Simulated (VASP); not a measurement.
Input:

```
PtSe2
1.0
    3.75672     0.00000     0.00000
   -1.87836     3.25342     0.00000
    0.00000     0.00000     6.25925
Pt Se
1 2
Direct
  0.00000   0.00000   0.00000
  0.66667   0.33333   0.77461
  0.33333   0.66667   0.22539
```

These are PBE GGA, VASP's PBE PAW potentials (set 64) (plane waves; VASP 6.6.1) values and carry that method's errors. Numerical set-up: PREC = Normal, EDIFF = 1E-5, 400 eV cut-off, 8×8×4 Γ-centred mesh, Gaussian smearing of 0.050 eV, potentials Pt Se.

Without a dispersion term in the relaxation, distances and binding between the weakly bound layers, chains or molecules are unreliable, and so is what depends on them.

The ions are relaxed. Predict the relaxed structure.

```
PtSe2
1.0
    3.75672     0.00000     0.00000
   -1.87836     3.25342     0.00000
    0.00000     0.00000     6.25925
Pt Se
1 2
Direct
  0.00000   0.00000   0.00000
  0.66667   0.33333   0.79136
  0.33333   0.66667   0.20864
```
Space group P-3m1 (164), at a tolerance of 0.03 Å.

How much energy does the relaxation gain?

The energy (σ→0) changes by -39.9 meV/atom, in 3 ionic steps.

The starting fractional coordinates come from a computed database's PtSe2 entry (P-3m1), but the cell is larger than that entry's (c = 6.26 Å against 5.82 Å). This stretches the Pt–Se layers at the start, and the energy gain comes largely from undoing that. How the phase stands against other phases isn't given here. This run relaxes the ions in a fixed cell. Symmetry was kept, so distortions that lower it aren't found.
